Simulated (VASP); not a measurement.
All values below come from LDA (Ceperley-Alder, Perdew-Zunger), VASP's LDA PAW potentials (set 64) (plane waves; VASP 6.6.1).

Input for VASP

File POSCAR:
```
BaSn2
1
    9.3272326734     0.0000000000     0.0000000000
   -4.6636163368     8.0776213524     0.0000000000
    0.0000000000     0.0000000000    10.6512886174
Ba Sn
8 16
Direct
  0.0000000000   0.0000000000   0.2500000000
  0.0000000000   0.0000000000   0.7500000000
  0.0000000000   0.5000000000   0.2500000000
  0.0000000000   0.5000000000   0.7500000000
  0.5000000000   0.0000000000   0.2500000000
  0.5000000000   0.0000000000   0.7500000000
  0.5000000000   0.5000000000   0.2500000000
  0.5000000000   0.5000000000   0.7500000000
  0.3333335000   0.1666665000   0.4486963192
  0.3333335000   0.1666665000   0.9486963192
  0.3333335000   0.6666665000   0.4486963192
  0.3333335000   0.6666665000   0.9486963192
  0.8333335000   0.1666665000   0.4486963192
  0.8333335000   0.1666665000   0.9486963192
  0.8333335000   0.6666665000   0.4486963192
  0.8333335000   0.6666665000   0.9486963192
  0.1666665000   0.3333335000   0.0513036808
  0.1666665000   0.3333335000   0.5513036808
  0.1666665000   0.8333335000   0.0513036808
  0.1666665000   0.8333335000   0.5513036808
  0.6666665000   0.3333335000   0.0513036808
  0.6666665000   0.3333335000   0.5513036808
  0.6666665000   0.8333335000   0.0513036808
  0.6666665000   0.8333335000   0.5513036808
```

INCAR:
```
# general
SYSTEM            =  BaSn2
PREC              =  Accurate
ENCUT             =  400   # plane-wave cut-off (eV)
LREAL             =  .FALSE.
LASPH             =  .TRUE.   # aspherical one-centre terms

# electronic loop
EDIFF             =  1E-7
NELM              =  100
ALGO              =  Normal   # blocked Davidson
LMAXMIX           =  4   # l cut-off of mixed one-centre charges

# smearing
ISMEAR            =  0
SIGMA             =  0.05   # width (eV)

# ions
IBRION            =  6
NSW               =  1   # most ionic steps
ISIF              =  2   # forces and stress, cell fixed
POTIM             =  0.015   # step
NFREE             =  2

# output
LWAVE             =  .FALSE.
LCHARG            =  .FALSE.

# other
LPHON_DISPERSION  =  .TRUE.
```

### QPOINTS
```
k-points along high-symmetry lines
8
Line-mode
Cartesian
  0.000000   0.000000   0.000000 ! GAMMA
  0.107213   0.061899   0.000000 ! M

  0.107213   0.061899   0.000000 ! M
  0.071475   0.123799   0.000000 ! K

  0.071475   0.123799   0.000000 ! K
  0.000000   0.000000   0.000000 ! GAMMA

  0.000000   0.000000   0.000000 ! GAMMA
  0.000000   0.000000   0.093885 ! A

  0.000000   0.000000   0.093885 ! A
  0.107213   0.061899   0.093885 ! L

  0.107213   0.061899   0.093885 ! L
  0.071475   0.123799   0.093885 ! H

  0.071475   0.123799   0.093885 ! H
  0.000000   0.000000   0.093885 ! A

  0.107213   0.061899   0.093885 ! L
  0.107213   0.061899   0.000000 ! M

  0.071475   0.123799   0.093885 ! H
  0.071475   0.123799   0.000000 ! K
```

**KPOINTS**
```
Automatic
0
gamma
 2 2 2
0 0 0
```

POTCAR, in this order: Ba_sv Sn_d (LDA.64 set). Program: vasp_std.

The resulting files:

OUTCAR:
```
 ion  position               nearest neighbor table
   1  0.000  0.000  0.250-  13 3.42  19 3.42   9 3.42  23 3.42  15 3.42  17 3.42  20 4.19  14 4.19
                            10 4.19  24 4.19  16 4.19  18 4.19   5 4.66   5 4.66   7 4.66   7 4.66
   2  0.000  0.000  0.750-  14 3.42  20 3.42  10 3.42  24 3.42  16 3.42  18 3.42  13 4.19  19 4.19
                            23 4.19   9 4.19  17 4.19  15 4.19   6 4.66   6 4.66   8 4.66   8 4.66
   3  0.000  0.500  0.250-  15 3.42  17 3.42  11 3.42  21 3.42  19 3.42  13 3.42  16 4.19  18 4.19
                            12 4.19  22 4.19  14 4.19  20 4.19   7 4.66   7 4.66   5 4.66   5 4.66
   4  0.000  0.500  0.750-  16 3.42  18 3.42  12 3.42  22 3.42  20 3.42  14 3.42  17 4.19  15 4.19
                            21 4.19  11 4.19  19 4.19  13 4.19   8 4.66   8 4.66   6 4.66   6 4.66
   5  0.500  0.000  0.250-   9 3.42  23 3.42  19 3.42  13 3.42  21 3.42  11 3.42  10 4.19  24 4.19
                            20 4.19  14 4.19  12 4.19  22 4.19   1 4.66   1 4.66   3 4.66   3 4.66
   6  0.500  0.000  0.750-  10 3.42  24 3.42  20 3.42  14 3.42  22 3.42  12 3.42  23 4.19   9 4.19
                            13 4.19  19 4.19  21 4.19  11 4.19   2 4.66   2 4.66   4 4.66   4 4.66
   7  0.500  0.500  0.250-  11 3.42  21 3.42  17 3.42  15 3.42   9 3.42  23 3.42  22 4.19  12 4.19
                            18 4.19  16 4.19  10 4.19  24 4.19   3 4.66   3 4.66   1 4.66   1 4.66
   8  0.500  0.500  0.750-  12 3.42  22 3.42  18 3.42  16 3.42  10 3.42  24 3.42  11 4.19  21 4.19
                            15 4.19  17 4.19  23 4.19   9 4.19   4 4.66   4 4.66   2 4.66   2 4.66
   9  0.333  0.167  0.449-  22 2.91  20 2.91  18 2.91   5 3.42   1 3.42   7 3.42   6 4.19   2 4.19
                             8 4.19
  10  0.333  0.167  0.949-  21 2.91  19 2.91  17 2.91   6 3.42   2 3.42   8 3.42   5 4.19   1 4.19
                             7 4.19
  11  0.333  0.667  0.449-  24 2.91  18 2.91  20 2.91   7 3.42   3 3.42   5 3.42   8 4.19   4 4.19
                             6 4.19
  12  0.333  0.667  0.949-  23 2.91  17 2.91  19 2.91   8 3.42   4 3.42   6 3.42   7 4.19   3 4.19
                             5 4.19
  13  0.833  0.167  0.449-  18 2.91  24 2.91  22 2.91   1 3.42   5 3.42   3 3.42   2 4.19   6 4.19
                             4 4.19
  14  0.833  0.167  0.949-  17 2.91  23 2.91  21 2.91   2 3.42   6 3.42   4 3.42   1 4.19   5 4.19
                             3 4.19
  15  0.833  0.667  0.449-  20 2.91  22 2.91  24 2.91   3 3.42   7 3.42   1 3.42   4 4.19   8 4.19
                             2 4.19
  16  0.833  0.667  0.949-  19 2.91  21 2.91  23 2.91   4 3.42   8 3.42   2 3.42   3 4.19   7 4.19
                             1 4.19
  17  0.167  0.333  0.051-  14 2.91  12 2.91  10 2.91   3 3.42   7 3.42   1 3.42   4 4.19   8 4.19
                             2 4.19
  18  0.167  0.333  0.551-  13 2.91  11 2.91   9 2.91   4 3.42   8 3.42   2 3.42   3 4.19   7 4.19
                             1 4.19
  19  0.167  0.833  0.051-  16 2.91  10 2.91  12 2.91   1 3.42   5 3.42   3 3.42   2 4.19   6 4.19
                             4 4.19
  20  0.167  0.833  0.551-  15 2.91   9 2.91  11 2.91   2 3.42   6 3.42   4 3.42   1 4.19   5 4.19
...
```

**OSZICAR**
```
...
DAV:  12    -0.105019847982E+03    0.50553E-05   -0.38386E-05  1864   0.160E-02    0.679E-03
DAV:  13    -0.105019847163E+03    0.81860E-06   -0.54870E-06  1912   0.732E-03    0.226E-03
DAV:  14    -0.105019847158E+03    0.52241E-08   -0.85548E-07  1352   0.190E-03
   1 F= -.10501985E+03 E0= -.10500886E+03  d E =-.219661E-01
 Found     4 degrees of freedom:
       N       E                     dE             d eps       ncg     rms          rms(c)
DAV:   1    -0.105018553037E+03    0.12941E-02   -0.32612E-01  2838   0.737E-01    0.125E-01
DAV:   2    -0.105019413385E+03   -0.86035E-03   -0.11561E-02  2848   0.246E-01    0.453E-02
DAV:   3    -0.105019445839E+03   -0.32454E-04   -0.62528E-04  3330   0.708E-02    0.198E-02
DAV:   4    -0.105019445530E+03    0.30900E-06   -0.39351E-05  2560   0.298E-02    0.698E-03
DAV:   5    -0.105019446000E+03   -0.46984E-06   -0.40508E-06  2792   0.885E-03    0.258E-03
DAV:   6    -0.105019446001E+03   -0.61846E-09   -0.35137E-07  2016   0.245E-03
   2 F= -.10501945E+03 E0= -.10500847E+03  d E =-.219420E-01
       N       E                     dE             d eps       ncg     rms          rms(c)
DAV:   1    -0.105016618010E+03    0.28280E-02   -0.10512E+00  2908   0.129E+00    0.230E-01
DAV:   2    -0.105019361098E+03   -0.27431E-02   -0.37663E-02  2800   0.454E-01    0.884E-02
DAV:   3    -0.105019445057E+03   -0.83959E-04   -0.20118E-03  3746   0.135E-01    0.375E-02
DAV:   4    -0.105019444264E+03    0.79237E-06   -0.13950E-04  2656   0.638E-02    0.121E-02
DAV:   5    -0.105019445925E+03   -0.16606E-05   -0.15621E-05  2768   0.170E-02    0.463E-03
DAV:   6    -0.105019445971E+03   -0.46166E-07   -0.14344E-06  2576   0.491E-03    0.211E-03
DAV:   7    -0.105019446008E+03   -0.36642E-07   -0.38059E-07  2000   0.367E-03
   3 F= -.10501945E+03 E0= -.10500847E+03  d E =-.219420E-01
       N       E                     dE             d eps       ncg     rms          rms(c)
DAV:   1    -0.105017690594E+03    0.17554E-02   -0.62271E-01  1848   0.104E+00    0.144E-01
DAV:   2    -0.105019563178E+03   -0.18726E-02   -0.23255E-02  1868   0.327E-01    0.624E-02
DAV:   3    -0.105019571714E+03   -0.85356E-05   -0.97728E-04  2186   0.805E-02    0.316E-02
DAV:   4    -0.105019543662E+03    0.28052E-04   -0.84438E-05  1736   0.498E-02    0.867E-03
DAV:   5    -0.105019537765E+03    0.58973E-05   -0.22081E-05  1944   0.201E-02    0.350E-03
DAV:   6    -0.105019535619E+03    0.21459E-05   -0.54023E-06  1760   0.858E-03    0.201E-03
DAV:   7    -0.105019533428E+03    0.21912E-05   -0.14995E-06  1520   0.105E-02    0.634E-04
DAV:   8    -0.105019532572E+03    0.85584E-06   -0.14437E-06  1752   0.710E-03    0.657E-04
DAV:   9    -0.105019532214E+03    0.35798E-06   -0.69333E-07  1600   0.439E-03    0.311E-04
DAV:  10    -0.105019531791E+03    0.42303E-06   -0.32672E-07  1264   0.553E-03    0.340E-04
DAV:  11    -0.105019531753E+03    0.38461E-07   -0.56562E-07  1440   0.394E-03
   4 F= -.10501953E+03 E0= -.10500858E+03  d E =-.219002E-01
       N       E                     dE             d eps       ncg     rms          rms(c)
DAV:   1    -0.105015705324E+03    0.38265E-02   -0.12280E+00  1776   0.131E+00    0.259E-01
DAV:   2    -0.105019461710E+03   -0.37564E-02   -0.50554E-02  1852   0.491E-01    0.946E-02
DAV:   3    -0.105019546236E+03   -0.84526E-04   -0.23275E-03  2104   0.124E-01    0.447E-02
DAV:   4    -0.105019529559E+03    0.16677E-04   -0.16992E-04  1672   0.783E-02    0.140E-02
DAV:   5    -0.105019531888E+03   -0.23285E-05   -0.25944E-05  1792   0.241E-02    0.553E-03
DAV:   6    -0.105019531667E+03    0.22098E-06   -0.23222E-06  2056   0.751E-03    0.331E-03
DAV:   7    -0.105019531626E+03    0.40651E-07   -0.67291E-07  1520   0.413E-03
   5 F= -.10501953E+03 E0= -.10500858E+03  d E =-.219001E-01
       N       E                     dE             d eps       ncg     rms          rms(c)
DAV:   1    -0.105014991811E+03    0.45399E-02   -0.14120E+00  2928   0.208E+00    0.230E-01
DAV:   2    -0.105019087630E+03   -0.40958E-02   -0.45119E-02  3896   0.642E-01    0.757E-02
DAV:   3    -0.105019169578E+03   -0.81948E-04   -0.14894E-03  3856   0.219E-01    0.508E-02
DAV:   4    -0.105019170837E+03   -0.12593E-05   -0.16680E-04  3888   0.657E-02    0.328E-02
DAV:   5    -0.105019170825E+03    0.12027E-07   -0.30546E-05  3552   0.336E-02    0.102E-02
DAV:   6    -0.105019170851E+03   -0.25328E-07   -0.47623E-06  4096   0.163E-02    0.372E-03
DAV:   7    -0.105019170950E+03   -0.98968E-07   -0.18898E-06  3328   0.535E-03    0.157E-03
DAV:   8    -0.105019170942E+03    0.78580E-08   -0.12108E-07  1944   0.264E-03
   6 F= -.10501917E+03 E0= -.10500821E+03  d E =-.219228E-01
       N       E                     dE             d eps       ncg     rms          rms(c)
DAV:   1    -0.105009475919E+03    0.96950E-02   -0.33466E+00  3322   0.318E+00    0.303E-01
DAV:   2    -0.105019012406E+03   -0.95365E-02   -0.98491E-02  3944   0.901E-01    0.103E-01
DAV:   3    -0.105019160606E+03   -0.14820E-03   -0.27569E-03  3928   0.321E-01    0.745E-02
DAV:   4    -0.105019179030E+03   -0.18425E-04   -0.36398E-04  3408   0.748E-02    0.567E-02
DAV:   5    -0.105019169970E+03    0.90604E-05   -0.62318E-05  3568   0.661E-02    0.947E-03
DAV:   6    -0.105019171355E+03   -0.13854E-05   -0.21116E-05  4472   0.253E-02    0.600E-03
DAV:   7    -0.105019171630E+03   -0.27432E-06   -0.37880E-06  3312   0.646E-03    0.347E-03
DAV:   8    -0.105019171558E+03    0.71494E-07   -0.10996E-07  1904   0.466E-03
   7 F= -.10501917E+03 E0= -.10500821E+03  d E =-.219229E-01
       N       E                     dE             d eps       ncg     rms          rms(c)
DAV:   1    -0.105013924662E+03    0.52470E-02   -0.22291E+00  1606   0.259E+00    0.198E-01
DAV:   2    -0.105020107002E+03   -0.61823E-02   -0.63553E-02  1984   0.644E-01    0.712E-02
DAV:   3    -0.105020146305E+03   -0.39303E-04   -0.13299E-03  2056   0.246E-01    0.506E-02
DAV:   4    -0.105020150331E+03   -0.40256E-05   -0.26127E-04  1720   0.433E-02    0.403E-02
DAV:   5    -0.105020121739E+03    0.28592E-04   -0.20331E-05  2176   0.437E-02    0.738E-03
DAV:   6    -0.105020114884E+03    0.68542E-05   -0.86989E-06  1936   0.281E-02    0.267E-03
DAV:   7    -0.105020112471E+03    0.24139E-05   -0.61978E-06  2064   0.957E-03    0.157E-03
DAV:   8    -0.105020110509E+03    0.19611E-05   -0.13759E-06  1640   0.589E-03    0.699E-04
DAV:   9    -0.105020109437E+03    0.10727E-05   -0.37894E-07  1488   0.283E-03    0.400E-04
DAV:  10    -0.105020108933E+03    0.50393E-06   -0.19270E-07  1160   0.225E-03    0.232E-04
DAV:  11    -0.105020108753E+03    0.17932E-06   -0.13151E-07  1136   0.172E-03    0.160E-04
DAV:  12    -0.105020108862E+03   -0.10837E-06   -0.10542E-07   848   0.139E-03    0.132E-04
DAV:  13    -0.105020108902E+03   -0.40389E-07   -0.56011E-08   800   0.131E-03
   8 F= -.10502011E+03 E0= -.10500902E+03  d E =-.221806E-01
       N       E                     dE             d eps       ncg     rms          rms(c)
DAV:   1    -0.105006295487E+03    0.13813E-01   -0.44703E+00  1638   0.355E+00    0.374E-01
DAV:   2    -0.105018268218E+03   -0.11973E-01   -0.12534E-01  2040   0.105E+00    0.129E-01
DAV:   3    -0.105018773835E+03   -0.50562E-03   -0.68446E-03  1864   0.426E-01    0.940E-02
DAV:   4    -0.105018820529E+03   -0.46694E-04   -0.58561E-04  1816   0.949E-02    0.814E-02
DAV:   5    -0.105018808902E+03    0.11627E-04   -0.99305E-05  1760   0.810E-02    0.133E-02
DAV:   6    -0.105018810113E+03   -0.12110E-05   -0.25306E-05  2392   0.287E-02    0.510E-03
DAV:   7    -0.105018810314E+03   -0.20045E-06   -0.48101E-06  1608   0.815E-03    0.340E-03
DAV:   8    -0.105018810171E+03    0.14305E-06   -0.41909E-07  1504   0.789E-03    0.133E-03
DAV:   9    -0.105018810160E+03    0.10325E-07   -0.14678E-07   976   0.300E-03
   9 F= -.10501881E+03 E0= -.10500800E+03  d E =-.216226E-01
```

File OUTCAR:
```
------------------------ aborting loop because EDIFF is reached ----------------------------------------
  FORCE on cell =-STRESS in cart. coord.  units (eV):
  Direction    XX          YY          ZZ          XY          YZ          ZX
  --------------------------------------------------------------------------------------
  Total        2.0490411      2.0490415     -1.2748258     -0.0000000     -0.0000000      0.0000000
  in kB        4.0909370      4.0909379     -2.5452063     -0.0000000     -0.0000000      0.0000000
  external PRESSURE =       1.8788896 kB  Pullay stress =       0.0000000 kB
  volume of cell :      802.49
      direct lattice vectors                 reciprocal lattice vectors
     9.327232673  0.000000000  0.000000000     0.107212936  0.061899411  0.000000000
    -4.663616337  8.077621352  0.000000000     0.000000000  0.123798821  0.000000000
     0.000000000  0.000000000 10.651288617     0.000000000  0.000000000  0.093885354
 POSITION                                       TOTAL-FORCE (eV/Angst)
 -----------------------------------------------------------------------------------
      0.00000      0.00000      2.66282        -0.012775     -0.007376     -0.003357
      0.00000      0.00000      7.98847        -0.002633     -0.001520      0.003924
     -2.33181      4.03881      2.66282        -0.000000     -0.000000      0.007158
     -2.33181      4.03881      7.98847        -0.000000     -0.000000      0.006821
      4.66362      0.00000      2.66282         0.012775     -0.007376     -0.003357
      4.66362      0.00000      7.98847         0.002633     -0.001520      0.003924
      2.33181      4.03881      2.66282        -0.000000      0.014752     -0.003357
      2.33181      4.03881      7.98847        -0.000000      0.003040      0.003924
      2.33181      1.34627      4.76419        -0.000000     -0.000000      0.095802
      2.33181      1.34627     10.10484        -0.000000     -0.000000      0.031001
      0.00000      5.38508      4.77919        -0.000430     -0.000248      0.040610
      0.00000      5.38508     10.10484         0.001738      0.001003      0.039393
      6.99543      1.34627      4.77919        -0.000000      0.000497      0.040610
      6.99543      1.34627     10.10484         0.000000     -0.002007      0.039393
      4.66362      5.38508      4.77919         0.000430     -0.000248      0.040610
      4.66362      5.38508     10.10484        -0.001738      0.001003      0.039393
     -0.00000      2.69254      0.54645        -0.001090      0.000629     -0.042364
     -0.00000      2.69254      5.87209         0.015028     -0.008677     -0.056270
     -2.33181      6.73135      0.54645         0.000000     -0.001259     -0.042364
     -2.33181      6.73135      5.87209        -0.000000      0.017353     -0.056270
      4.66361      2.69254      0.54645         0.001090      0.000629     -0.042364
      4.66361      2.69254      5.87209        -0.015028     -0.008677     -0.056270
      2.33181      6.73135      0.54645        -0.000000     -0.000000     -0.044434
      2.33181      6.73135      5.87209         0.000000     -0.000000     -0.042159
 -----------------------------------------------------------------------------------
    total drift:                                0.000002     -0.000000      0.000421
  FREE ENERGIE OF THE ION-ELECTRON SYSTEM (eV)
  ---------------------------------------------------
  free  energy   TOTEN  =      -105.0188101602 eV

  energy  without entropy=     -104.9971875697  energy(sigma->0) =     -105.00799886
```
(Selected blocks of OUTCAR.)

The cell is a supercell, built from a database entry that may be metastable or hypothetical.
